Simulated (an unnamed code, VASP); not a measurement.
# SnO2: VASP beside the unnamed code, part 2 of 2

One calculation is typed for both programs; each brings its own data sets. How far apart do they land? The cell is taken from a series of runs on this material, whose earlier steps may have relaxed, scaled, displaced or heated it; both programs get it as it stands.

VASP 6.6.1 and the unnamed code.

So far: Set-up; VASP: single point, PBEsol; the unnamed code: single point, PBEsol; Comparison; the unnamed code: single point, r2SCAN.

## Step 6: VASP: single point, r2SCAN

Level of this step: r2SCAN; plane waves and PAW (Sn_d, O) (VASP).

The same cell, functional and mesh now go to VASP, with its own data sets.

Input file INCAR:

```
SYSTEM = SnO2
PREC = Accurate
ENCUT = 580
EDIFF = 1E-06
NELM = 120
ISMEAR = 0
SIGMA = 0.01
LREAL = .FALSE.
ALGO = Normal
METAGGA = R2SCAN
LASPH = .TRUE.
NBANDS = 19
LORBIT = 11
LWAVE = .FALSE.
LCHARG = .FALSE.
ISIF = 2
LDIPOL = .TRUE.
IDIPOL = 3
DIPOL = 0.5 0.5 0.5
LVHAR = .TRUE.
GGA_COMPAT = .FALSE.
EFERMI = MIDGAP
NELMDL = -8
LMIXTAU = .TRUE.
KPAR = 2
```

Input file POSCAR:

```
SnO2
1.0
    3.1913106965      0.0000000000      0.0000000000
   -1.5956553482      2.7637561345      0.0000000000
    0.0000000000      0.0000000000     27.2000000000
Sn O
1 2
Direct
    0.0000000000      0.0000000000      0.5000000000
    0.3333333333      0.6666666667      0.5369635201
    0.6666666667      0.3333333333      0.4630364799
```

Input file KPOINTS:

```
Automatic mesh
0
Gamma
9 9 1
0 0 0
```

Potentials, in the order of the species: Sn_d and O (PBE family, release 64).

Launch:

```sh
$ mpirun -np 2 vasp_std
```

Numbers of over 12 decimals in the logs are rounded to 6 here.

Log:

```text
[banner, memory and clock lines left out]
running    2 mpi-ranks, on    1 nodes
[...]
[... a notice as in an earlier step ...]

 LDA part: xc-table for (None), standard interpolation
 POSCAR, INCAR and KPOINTS ok, starting setup
[...]
entering main loop
       N       E                     dE             d eps       ncg     rms          rms(c)
DAV:   1     0.222053410197E+03    0.22205E+03   -0.12390E+04   504   0.123E+03
DAV:   2    -0.150858267773E+02   -0.23714E+03   -0.22924E+03   634   0.289E+02
DAV:   3    -0.501304298345E+02   -0.35045E+02   -0.34951E+02   581   0.134E+02
DAV:   4    -0.509983481495E+02   -0.86792E+00   -0.86753E+00   615   0.252E+01
[...]
DAV:  74    -0.415854313908E+02   -0.35193E-04   -0.74017E-07   422   0.575E-03    0.747E-04
DAV:  75    -0.415854720373E+02   -0.40646E-04   -0.11162E-06   491   0.766E-03    0.810E-04
DAV:  76    -0.415854722679E+02   -0.23059E-06   -0.29057E-08   425   0.189E-03
   1 F= -.41585472E+02 E0= -.41585472E+02  d E =0.000000E+00
```

OUTCAR, selected parts (step 6):

```text
  Total       -0.0835530     -0.0835530     -0.3744689     -0.0000000      0.0000000      0.0000000
  in kB       -0.5580011     -0.5580011     -2.5008556     -0.0000000      0.0000000      0.0000000
  external PRESSURE =      -1.2056193 kB  Pullay stress =       0.0000000 kB

 POSITION                                       TOTAL-FORCE (eV/Angst)
 -----------------------------------------------------------------------------------
      0.00000      0.00000     13.60000        -0.000000      0.000000     -0.000000
     -0.00000      1.84250     14.60541         0.000000      0.000000     -0.147628
      1.59566      0.92125     12.59459         0.000000     -0.000000      0.147628
 -----------------------------------------------------------------------------------
    total drift:                                0.000000      0.000000      0.000000

  FREE ENERGIE OF THE ION-ELECTRON SYSTEM (eV)
  ---------------------------------------------------
  free  energy   TOTEN  =       -41.5854722679 eV

  energy  without entropy=      -41.5854722679  energy(sigma->0) =      -41.58547227

[... 1 part as in an earlier step ...]

[... 2 further parts left out ...]
[key lines of the parts left out:]
E-fermi :  -5.0126
```

## Step 7: Side by side

What differs besides the data sets and the points named for the pairs above, as far as they apply: VASP keeps PBE cores, the unnamed code makes them for the functional; fixed occupations in the unnamed code, narrow Gaussian smearing in VASP; the cutoff is 500 eV in the unnamed code and 580 eV in VASP. Total energies have different zeros and are not compared.

Compared:

```
              quantity  unnamed  VASP  difference
gap on the k mesh (eV)   3.417  3.403      +0.014
```

A gap on the mesh is an upper bound, since the band edges may lie between its points. Where the cell holds vacuum, a pressure given here is an average over it and none of the material.

## Step 8: unnamed code: single point, PBEsol, spin-orbit coupling

With cell and atoms fixed, the geometry can't cause a difference; cores, projectors, grids and the points listed under the comparison can.

The cell is taken from a series of runs on this material, whose earlier steps may have relaxed, scaled, displaced or heated it; both programs get it as it stands.

Input file input.yaml:

```yaml
crystal:
  lattice:
    - [3.1913106965, 0.0, 0.0]
    - [-1.5956553482, 2.7637561345, 0.0]
    - [0.0, 0.0, 27.2]
  atoms:
    - { symbol: Sn, position: [0.0, 0.0, 0.5] }
    - { symbol: O, position: [0.3333333333, 0.6666666667, 0.5369635201] }
    - { symbol: O, position: [0.6666666667, 0.3333333333, 0.4630364799] }
  periodic: [true, true, false]
kpoints:
  mp_grid: { grid: [9, 9, 1] }
  band_path:
    path:
      - [0, 0, 0]
      - [0.5, 0, 0]
      - [0.3333333333333, 0.3333333333333, 0]
      - [0, 0, 0]
    npoints: 10
hamiltonian:
  xc: pbesol
  pseudopotentials: { kind: paw_fr, paw: { folder: soft_1 }, xc_functional: pbe }
scf:
  occupations: { method: fixed }
  n_extra_bands: 10
magnetization:
  noncollinear: true
  spin_orbit: true
output:
  eigenvalues: true
```

Launch:

```sh
$ dft run input.yaml --threads 4 --pin off --max-ram 17510MiB --backend cpu --events-out ev --progress --plain --runs-dir out
```

Log:

```text
[...]
non-collinear run that drives no moment, with spin-orbit: no starting moment large enough to seed its density (crystal.atoms[].spin), no starting occupations that ask for one, no magnetisation constraint and no magnetic field, so the semilocal B_xc is pinned to zero
Crystal: 3 atoms, lattice volume = 239.904 Å³
Basis set: ecut = 420 eV, 4759 PW (Γ)
[...]
k-point 1: bands = [... 22 lower, -8.9667, -8.9667, -8.7271, -8.7271, -5.0022, -5.0022, -2.1544, -2.1544, ... 6 higher]
  k-point 2: bands = [... 22 lower, -8.8425, -8.8425, -8.5978, -8.5978, -3.8522, -3.8522, -1.3502, -1.3502, ... 6 higher]
  k-point 11: bands = [... 22 lower, -8.5539, -8.5539, -8.5428, -8.5428, -1.8681, -1.8681, 1.4887, 1.4887, ... 6 higher]
  ° read free of the cell's end (the report's vacuum.weakly_bound_levels)
[key lines of the parts left out:]
SCF converged after 8 iterations
Magnetization: |M| = 0.0000 μB,  M = (+0.0000, +0.0000, +0.0000) μB
Free energy (F): -7073.158004 eV
Fermi energy:    -8.406783 eV
```

The job ended after 20 s (4 threads of Arm Neoverse V1, shared host; peak memory 0.95 GiB).

## Step 9: VASP: single point, PBEsol, spin-orbit coupling

The same cell, functional and mesh now go to VASP, with its own data sets.

Input file INCAR:

```
SYSTEM = SnO2
PREC = Accurate
ENCUT = 520
EDIFF = 1E-06
NELM = 200
ISMEAR = 0
SIGMA = 0.01
LREAL = .FALSE.
ALGO = Normal
GGA = PS
LNONCOLLINEAR = .TRUE.
MAGMOM = 0 0 0 0 0 0 0 0 0
NBANDS = 38
GGA_COMPAT = .FALSE.
LASPH = .TRUE.
LSORBIT = .TRUE.
LORBIT = 11
LWAVE = .FALSE.
LCHARG = .FALSE.
ISIF = 2
LDIPOL = .TRUE.
IDIPOL = 3
DIPOL = 0.5 0.5 0.5
LVHAR = .TRUE.
EFERMI = MIDGAP
NELMDL = -8
KPAR = 2
```

POSCAR is that of step 6.

KPOINTS is that of step 6.

Launch:

```sh
$ mpirun -np 2 vasp_ncl
```

Log:

```text
[banner, memory and clock lines left out]
running    2 mpi-ranks, on    1 nodes
[...]
[... a notice as in an earlier step ...]

 LDA part: xc-table for (Slater+PW92), standard interpolation
 POSCAR, INCAR and KPOINTS ok, starting setup
[...]
entering main loop
       N       E                     dE             d eps       ncg     rms          rms(c)
DAV:   1     0.245989391560E+03    0.24599E+03   -0.11463E+04  1080   0.114E+03
DAV:   2     0.214497405164E+02   -0.22454E+03   -0.21474E+03  1246   0.289E+02
DAV:   3    -0.203156439493E+02   -0.41765E+02   -0.41426E+02  1178   0.148E+02
DAV:   4    -0.219353641249E+02   -0.16197E+01   -0.16088E+01  1178   0.352E+01
[...]
DAV:  24    -0.193186564104E+02   -0.22849E-05   -0.48273E-08   878   0.191E-03    0.147E-04
DAV:  25    -0.193186584187E+02   -0.20083E-05   -0.44753E-08   762   0.166E-03    0.169E-04
DAV:  26    -0.193186590255E+02   -0.60672E-06   -0.14037E-08   816   0.851E-04
   1 F= -.19318659E+02 E0= -.19318659E+02  d E =0.000000E+00  mag=     0.0000    -0.0000    -0.0000
```

Parts of OUTCAR (step 9):

```text
  Total        0.2437998      0.2437998      0.0652290      0.0000000     -0.0000000     -0.0000000
  in kB        1.6281942      1.6281942      0.4356257      0.0000000     -0.0000000     -0.0000000
  external PRESSURE =       1.2306714 kB  Pullay stress =       0.0000000 kB

 POSITION                                       TOTAL-FORCE (eV/Angst)
 -----------------------------------------------------------------------------------
      0.00000      0.00000     13.60000         0.000000      0.000000     -0.000000
     -0.00000      1.84250     14.60541         0.000000     -0.000000      0.061280
      1.59566      0.92125     12.59459        -0.000000      0.000000     -0.061280
 -----------------------------------------------------------------------------------
    total drift:                                0.000000      0.000000     -0.000000

  FREE ENERGIE OF THE ION-ELECTRON SYSTEM (eV)
  ---------------------------------------------------
  free  energy   TOTEN  =       -19.3186590255 eV

  energy  without entropy=      -19.3186590255  energy(sigma->0) =      -19.31865903

 magnetization (x)
# of ion       s       p       d       tot
------------------------------------------
    1        0.000  -0.000   0.000   0.000
    2        0.000   0.000   0.000   0.000
    3       -0.000   0.000   0.000   0.000
--------------------------------------------------
tot         -0.000   0.000   0.000   0.000

 magnetization (y)
# of ion       s       p       d       tot
------------------------------------------
    1       -0.000   0.000  -0.000  -0.000
    2        0.000   0.000   0.000   0.000
    3       -0.000   0.000   0.000  -0.000
--------------------------------------------------
tot         -0.000   0.000  -0.000  -0.000

 magnetization (z)
# of ion       s       p       d       tot
------------------------------------------
    1       -0.000   0.000   0.000  -0.000
    2        0.000   0.000   0.000   0.000
    3        0.000   0.000   0.000   0.000
--------------------------------------------------
tot         -0.000   0.000   0.000  -0.000

[... 1 part as in an earlier step ...]

[... 2 further parts left out ...]
[key lines of the parts left out:]
E-fermi :  -4.9539
```

## Step 10: Comparison

What differs besides the data sets and the points named for the pairs above, as far as they apply: spin-orbit coupling enters by fully relativistic files in the unnamed code and inside the spheres in VASP. Total energies have different zeros and are not compared.

Compared:

```
              quantity  unnamed  VASP  difference
gap on the k mesh (eV)   2.807  2.787      +0.021
```

A gap on the mesh is an upper bound, since the band edges may lie between its points. Where the cell holds vacuum, a pressure given here is an average over it and none of the material.

## Step 11: Summary of results

```
difference in gap on the k mesh (single point, PBEsol)                      : 0.018 eV
difference in gap on the k mesh (single point, r2SCAN)                      : 0.014 eV
difference in gap on the k mesh (single point, PBEsol, spin-orbit coupling) : 0.021 eV
```

The difference in gap on the k mesh is 0.021 eV (single point, PBEsol, spin-orbit coupling), within the 0.08 eV picked in this series as the mark of a large difference. Such differences can come from data sets, numerical settings and the points named under the comparisons, not from the functional's error against experiment.

[Lines on the potential files, build, host, timing and source positions are cut from VASP's logs without a mark.]

[Logs are printed without paths, hosts, clocks, repeated set-up lines and the standing remarks that a program may print on its own settings, such as how far it seeks lower states.]

[Hosts, paths, dates, database ids (printed as entryN), source tags and the programs' standing remarks are cut or masked in the printed files.]

[VASP runs that did not converge can be left out without a line of their own.]
